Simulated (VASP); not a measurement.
Here is the system:

```
Rh
1.0
    0.00000     1.92853     1.88478
    1.87174     0.00000     1.88478
    1.87174     1.92853     0.00000
Rh
1
Direct
  0.00000   0.00000   0.00000
```

The numbers are results of PBE GGA, VASP's PBE PAW potentials (set 64) (plane waves; VASP), not measurements. Settings: 400 eV cut-off, 15×15×15 Γ-centred mesh, first-order Methfessel-Paxton smearing of 0.10 eV, potentials Rh_pv.

Question: Give the stress tensor in GPa (positive for a compressed cell).

Answer: 
```
10.83   0.00   0.00
 0.00   2.82   0.00
 0.00   0.00   9.09
```
The pressure is its mean diagonal, 7.58 GPa.

The compound is Rh in the fcc structure. The cell was not relaxed at this level, and the lattice is strained from cubic to orthorhombic.
